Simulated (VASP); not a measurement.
Method: PBE GGA, VASP's PBE PAW potentials (set 64) (plane waves; VASP).

VASP ran on this input.

File POSCAR:
```
GeSe
1
   11.3685900000     0.0000000000     0.0000000000
    0.0000000000     3.8250620000     0.0000000000
    0.0000000000     0.0000000000     4.7110040000
Ge Se
4 4
Direct
  0.1291000000   0.2500000000   0.1190000000
  0.8709000000   0.7500000000   0.8810000000
  0.3709000000   0.7500000000   0.6190000000
  0.6291000000   0.2500000000   0.3810000000
  0.8492800000   0.2500000000   0.5154700000
  0.1507200000   0.7500000000   0.4845300000
  0.6507200000   0.7500000000   0.0154700000
  0.3492800000   0.2500000000   0.9845300000
```

### KPOINTS
```
kpoints
0
G
 1 3 3
0 0 0
```

**INCAR**
```
EDIFF=1E-6   # SCF stop (eV)
LMAXMIX=4
ISMEAR=0   # Gaussian
LCHARG=F
LASPH=T   # aspherical one-centre terms
LREAL=F   # projection in real space or not
IBRION=2   # conjugate gradients
NSW=50
NELM=100   # most electronic steps
ISIF=3   # ions, shape and volume
ENCUT=300   # plane-wave cut-off (eV)
LWAVE=F
PREC=Accurate
SYSTEM=GeSe
SIGMA=0.01
GGA=PE   # PBE
EDIFFG=-0.01   # ionic stop
ALGO=Normal
```

POTCAR, in this order: Ge_d Se (PBE.64 set). Program: vasp_std.

What VASP printed:

File OSZICAR:
```
...
DAV:   2    -0.336958561546E+02   -0.15033E-04   -0.57636E-04   488   0.214E-01    0.290E-02
DAV:   3    -0.336958366373E+02    0.19517E-04   -0.36108E-05   528   0.458E-02    0.115E-02
DAV:   4    -0.336958351004E+02    0.15369E-05   -0.18088E-05   464   0.235E-02    0.220E-03
DAV:   5    -0.336958352742E+02   -0.17375E-06   -0.23440E-06   312   0.140E-02
  39 F= -.33695835E+02 E0= -.33695835E+02  d E =-.939838E-04
       N       E                     dE             d eps       ncg     rms          rms(c)
DAV:   1    -0.336960764990E+02   -0.24140E-03   -0.26377E-01   472   0.260E+00    0.142E-01
DAV:   2    -0.336962115177E+02   -0.13502E-03   -0.51691E-03   480   0.624E-01    0.866E-02
DAV:   3    -0.336960390573E+02    0.17246E-03   -0.34943E-04   576   0.140E-01    0.341E-02
DAV:   4    -0.336960254118E+02    0.13646E-04   -0.15166E-04   464   0.702E-02    0.649E-03
DAV:   5    -0.336960271284E+02   -0.17166E-05   -0.20502E-05   424   0.400E-02    0.366E-03
DAV:   6    -0.336960272687E+02   -0.14035E-06   -0.40711E-07   200   0.508E-03
  40 F= -.33696027E+02 E0= -.33696027E+02  d E =-.285978E-03
       N       E                     dE             d eps       ncg     rms          rms(c)
DAV:   1    -0.336961839061E+02   -0.15678E-03   -0.10554E+00   472   0.522E+00    0.284E-01
DAV:   2    -0.336967392297E+02   -0.55532E-03   -0.20847E-02   464   0.121E+00    0.173E-01
DAV:   3    -0.336960511436E+02    0.68809E-03   -0.13741E-03   576   0.275E-01    0.681E-02
DAV:   4    -0.336959927716E+02    0.58372E-04   -0.57256E-04   472   0.145E-01    0.130E-02
DAV:   5    -0.336960008341E+02   -0.80625E-05   -0.90569E-05   424   0.859E-02    0.721E-03
DAV:   6    -0.336960013576E+02   -0.52352E-06   -0.17598E-06   264   0.101E-02
  41 F= -.33696001E+02 E0= -.33696001E+02  d E =-.260067E-03
       N       E                     dE             d eps       ncg     rms          rms(c)
DAV:   1    -0.336961475790E+02   -0.14674E-03   -0.33234E-01   472   0.292E+00    0.160E-01
DAV:   2    -0.336963240541E+02   -0.17648E-03   -0.65872E-03   512   0.690E-01    0.974E-02
DAV:   3    -0.336961010837E+02    0.22297E-03   -0.38621E-04   568   0.155E-01    0.389E-02
DAV:   4    -0.336960806126E+02    0.20471E-04   -0.18112E-04   488   0.796E-02    0.713E-03
DAV:   5    -0.336960833078E+02   -0.26952E-05   -0.30402E-05   432   0.503E-02    0.420E-03
DAV:   6    -0.336960834528E+02   -0.14504E-06   -0.57287E-07   224   0.575E-03
  42 F= -.33696083E+02 E0= -.33696083E+02  d E =-.342163E-03
       N       E                     dE             d eps       ncg     rms          rms(c)
DAV:   1    -0.336960714186E+02    0.11889E-04   -0.65254E-02   472   0.128E+00    0.242E-02
DAV:   2    -0.336961711984E+02   -0.99780E-04   -0.10507E-03   480   0.188E-01    0.121E-02
DAV:   3    -0.336961701928E+02    0.10057E-05   -0.11211E-05   472   0.218E-02    0.858E-03
DAV:   4    -0.336961692125E+02    0.98025E-06   -0.20975E-06   296   0.123E-02
  43 F= -.33696169E+02 E0= -.33696169E+02  d E =-.857597E-04
       N       E                     dE             d eps       ncg     rms          rms(c)
DAV:   1    -0.336954732127E+02    0.69698E-03   -0.58778E-01   472   0.386E+00    0.727E-02
DAV:   2    -0.336963838330E+02   -0.91062E-03   -0.96022E-03   480   0.561E-01    0.359E-02
DAV:   3    -0.336963754272E+02    0.84059E-05   -0.10360E-04   480   0.659E-02    0.255E-02
DAV:   4    -0.336963678195E+02    0.76076E-05   -0.19412E-05   472   0.335E-02    0.736E-03
DAV:   5    -0.336963678779E+02   -0.58342E-07   -0.71728E-06   440   0.174E-02
  44 F= -.33696368E+02 E0= -.33696368E+02  d E =-.284425E-03
       N       E                     dE             d eps       ncg     rms          rms(c)
DAV:   1    -0.336928141560E+02    0.35537E-02   -0.23534E+00   472   0.776E+00    0.147E-01
DAV:   2    -0.336965790307E+02   -0.37649E-02   -0.39697E-02   480   0.113E+00    0.716E-02
DAV:   3    -0.336965500730E+02    0.28958E-04   -0.42615E-04   464   0.134E-01    0.507E-02
DAV:   4    -0.336965217113E+02    0.28362E-04   -0.72221E-05   464   0.603E-02    0.147E-02
DAV:   5    -0.336965227357E+02   -0.10244E-05   -0.29890E-05   440   0.352E-02    0.594E-03
DAV:   6    -0.336965225731E+02    0.16257E-06   -0.20974E-06   280   0.133E-02
  45 F= -.33696523E+02 E0= -.33696523E+02  d E =-.439120E-03
       N       E                     dE             d eps       ncg     rms          rms(c)
DAV:   1    -0.336964584720E+02    0.64264E-04   -0.11330E-01   432   0.170E+00    0.606E-02
DAV:   2    -0.336966600797E+02   -0.20161E-03   -0.23948E-03   472   0.311E-01    0.314E-02
DAV:   3    -0.336966521177E+02    0.79620E-05   -0.49747E-05   528   0.436E-02    0.209E-02
DAV:   4    -0.336966448329E+02    0.72848E-05   -0.96371E-06   400   0.308E-02    0.284E-03
DAV:   5    -0.336966453633E+02   -0.53041E-06   -0.66957E-06   400   0.193E-02
  46 F= -.33696645E+02 E0= -.33696645E+02  d E =-.122790E-03
       N       E                     dE             d eps       ncg     rms          rms(c)
DAV:   1    -0.336952355996E+02    0.14092E-02   -0.10199E+00   432   0.510E+00    0.181E-01
DAV:   2    -0.336970722637E+02   -0.18367E-02   -0.21822E-02   472   0.931E-01    0.935E-02
DAV:   3    -0.336970050576E+02    0.67206E-04   -0.47308E-04   512   0.139E-01    0.623E-02
DAV:   4    -0.336969428783E+02    0.62179E-04   -0.93802E-05   552   0.946E-02    0.837E-03
DAV:   5    -0.336969473492E+02   -0.44709E-05   -0.52332E-05   424   0.539E-02    0.616E-03
DAV:   6    -0.336969471062E+02    0.24302E-06   -0.12261E-06   248   0.108E-02
  47 F= -.33696947E+02 E0= -.33696947E+02  d E =-.424533E-03
       N       E                     dE             d eps       ncg     rms          rms(c)
DAV:   1    -0.336901355065E+02    0.68118E-02   -0.40892E+00   432   0.103E+01    0.363E-01
DAV:   2    -0.336977464186E+02   -0.76109E-02   -0.90085E-02   448   0.187E+00    0.188E-01
DAV:   3    -0.336975116980E+02    0.23472E-03   -0.22159E-03   536   0.303E-01    0.126E-01
DAV:   4    -0.336972607660E+02    0.25093E-03   -0.37930E-04   576   0.196E-01    0.171E-02
DAV:   5    -0.336972781660E+02   -0.17400E-04   -0.20170E-04   424   0.106E-01    0.123E-02
DAV:   6    -0.336972770875E+02    0.10786E-05   -0.62593E-06   448   0.237E-02    0.787E-03
DAV:   7    -0.336972768548E+02    0.23266E-06   -0.18169E-06   272   0.925E-03
  48 F= -.33697277E+02 E0= -.33697277E+02  d E =-.754282E-03
       N       E                     dE             d eps       ncg     rms          rms(c)
DAV:   1    -0.336973460197E+02   -0.68932E-04   -0.37718E-01   416   0.331E+00    0.198E-01
DAV:   2    -0.336976990517E+02   -0.35303E-03   -0.11654E-02   440   0.702E-01    0.971E-02
DAV:   3    -0.336975293821E+02    0.16967E-03   -0.48838E-04   560   0.143E-01    0.495E-02
DAV:   4    -0.336974701762E+02    0.59206E-04   -0.81410E-05   432   0.659E-02    0.124E-02
DAV:   5    -0.336974666315E+02    0.35447E-05   -0.13912E-05   472   0.322E-02    0.481E-03
DAV:   6    -0.336974659917E+02    0.63973E-06   -0.67401E-07   208   0.433E-03
  49 F= -.33697466E+02 E0= -.33697466E+02  d E =-.189137E-03
       N       E                     dE             d eps       ncg     rms          rms(c)
DAV:   1    -0.336973813542E+02    0.85277E-04   -0.43141E-01   416   0.355E+00    0.212E-01
DAV:   2    -0.336977877077E+02   -0.40635E-03   -0.13364E-02   440   0.753E-01    0.103E-01
DAV:   3    -0.336975950335E+02    0.19267E-03   -0.56096E-04   560   0.154E-01    0.527E-02
DAV:   4    -0.336975279122E+02    0.67121E-04   -0.92858E-05   424   0.705E-02    0.133E-02
DAV:   5    -0.336975239585E+02    0.39536E-05   -0.15825E-05   464   0.344E-02    0.518E-03
DAV:   6    -0.336975232543E+02    0.70423E-06   -0.81686E-07   240   0.466E-03
  50 F= -.33697523E+02 E0= -.33697523E+02  d E =-.246400E-03
```

**OUTCAR**
```
------------------------ aborting loop because EDIFF is reached ----------------------------------------
  FORCE on cell =-STRESS in cart. coord.  units (eV):
  Direction    XX          YY          ZZ          XY          YZ          ZX
  --------------------------------------------------------------------------------------
  Total       -0.0529328     -0.0976111     -0.2084742      0.0000000     -0.0000000      0.0000000
  in kB       -0.4318786     -0.7964081     -1.7009398      0.0000000     -0.0000000      0.0000000
  external PRESSURE =      -0.9764088 kB  Pullay stress =       0.0000000 kB
  volume of cell :      196.37
      direct lattice vectors                 reciprocal lattice vectors
    11.905516569  0.000000000  0.000000000     0.083994675  0.000000000  0.000000000
     0.000000000  3.980248081  0.000000000     0.000000000  0.251240621  0.000000000
     0.000000000 -0.000000000  4.143960703     0.000000000 -0.000000000  0.241315030
  FREE ENERGIE OF THE ION-ELECTRON SYSTEM (eV)
  ---------------------------------------------------
  free  energy   TOTEN  =       -33.6975232543 eV

  energy  without entropy=      -33.6975232543  energy(sigma->0) =      -33.69752325
```
(Selected blocks of OUTCAR.)

File CONTCAR:
```
GeSe
   1.00000000000000
    11.9055165689877924    0.0000000000000000    0.0000000000000000
     0.0000000000000000    3.9802480805497553    0.0000000000000008
     0.0000000000000000   -0.0000000000000003    4.1439607033383243
  Ge              Se
     4     4
Direct
     0.1469688670218092    0.2500000000000000    0.1032601626281966
     0.8530311329781908    0.7500000000000000    0.8967398373718035
     0.3530311329781909    0.7500000000000000    0.6032601626281965
     0.6469688670218092    0.2500000000000000    0.3967398373718034
     0.8637249701580524    0.2500000000000000    0.4806088783071760
     0.1362750298419476    0.7500000000000000    0.5193911216928242
     0.6362750298419476    0.7500000000000000    0.9806088783071758
     0.3637249701580526    0.2500000000000000    0.0193911216928238
```

### stdout
```
...
 bond charge predicted
       N       E                     dE             d eps       ncg     rms          rms(c)
DAV:   1    -0.336952355996E+02    0.14092E-02   -0.10199E+00   432   0.510E+00    0.181E-01
DAV:   2    -0.336970722637E+02   -0.18367E-02   -0.21822E-02   472   0.931E-01    0.935E-02
DAV:   3    -0.336970050576E+02    0.67206E-04   -0.47308E-04   512   0.139E-01    0.623E-02
DAV:   4    -0.336969428783E+02    0.62179E-04   -0.93802E-05   552   0.946E-02    0.837E-03
DAV:   5    -0.336969473492E+02   -0.44709E-05   -0.52332E-05   424   0.539E-02    0.616E-03
DAV:   6    -0.336969471062E+02    0.24302E-06   -0.12261E-06   248   0.108E-02
  47 F= -.33696947E+02 E0= -.33696947E+02  d E =-.424533E-03
 ZBRENT: increasing intervall
 bond charge predicted
       N       E                     dE             d eps       ncg     rms          rms(c)
DAV:   1    -0.336901355065E+02    0.68118E-02   -0.40892E+00   432   0.103E+01    0.363E-01
DAV:   2    -0.336977464186E+02   -0.76109E-02   -0.90085E-02   448   0.187E+00    0.188E-01
DAV:   3    -0.336975116980E+02    0.23472E-03   -0.22159E-03   536   0.303E-01    0.126E-01
DAV:   4    -0.336972607660E+02    0.25093E-03   -0.37930E-04   576   0.196E-01    0.171E-02
DAV:   5    -0.336972781660E+02   -0.17400E-04   -0.20170E-04   424   0.106E-01    0.123E-02
DAV:   6    -0.336972770875E+02    0.10786E-05   -0.62593E-06   448   0.237E-02    0.787E-03
DAV:   7    -0.336972768548E+02    0.23266E-06   -0.18169E-06   272   0.925E-03
  48 F= -.33697277E+02 E0= -.33697277E+02  d E =-.754282E-03
 bond charge predicted
       N       E                     dE             d eps       ncg     rms          rms(c)
DAV:   1    -0.336973460197E+02   -0.68932E-04   -0.37718E-01   416   0.331E+00    0.198E-01
DAV:   2    -0.336976990517E+02   -0.35303E-03   -0.11654E-02   440   0.702E-01    0.971E-02
DAV:   3    -0.336975293821E+02    0.16967E-03   -0.48838E-04   560   0.143E-01    0.495E-02
DAV:   4    -0.336974701762E+02    0.59206E-04   -0.81410E-05   432   0.659E-02    0.124E-02
DAV:   5    -0.336974666315E+02    0.35447E-05   -0.13912E-05   472   0.322E-02    0.481E-03
DAV:   6    -0.336974659917E+02    0.63973E-06   -0.67401E-07   208   0.433E-03
  49 F= -.33697466E+02 E0= -.33697466E+02  d E =-.189137E-03
 trial-energy change:   -0.000189  1 .order   -0.000193   -0.000274   -0.000113
 bond charge predicted
       N       E                     dE             d eps       ncg     rms          rms(c)
DAV:   1    -0.336973813542E+02    0.85277E-04   -0.43141E-01   416   0.355E+00    0.212E-01
DAV:   2    -0.336977877077E+02   -0.40635E-03   -0.13364E-02   440   0.753E-01    0.103E-01
DAV:   3    -0.336975950335E+02    0.19267E-03   -0.56096E-04   560   0.154E-01    0.527E-02
DAV:   4    -0.336975279122E+02    0.67121E-04   -0.92858E-05   424   0.705E-02    0.133E-02
DAV:   5    -0.336975239585E+02    0.39536E-05   -0.15825E-05   464   0.344E-02    0.518E-03
DAV:   6    -0.336975232543E+02    0.70423E-06   -0.81686E-07   240   0.466E-03
  50 F= -.33697523E+02 E0= -.33697523E+02  d E =-.246400E-03
 ZBRENT: interpolating
```

The run did not converge; its last values are not results.

The run did not end as a converged relaxation. At this cut-off the stress carries a Pulay error, which pulls relaxed volumes low. Energy and stress use the plane-wave basis of the starting cell.

The structure comes from a computed database's GeSe entry; how it stands against other phases isn't given here. This run relaxes it. Symmetry was kept, so distortions that lower it aren't found. The k-mesh is coarse (spacing up to 0.53 per Å, 2π included), so the numbers may not be converged in it. The run is one of a series of settings (EDIFFG = -0.01, IBRION = 2, ISIF = 3, NSW = 50 against the base run), some of them coarse on purpose.
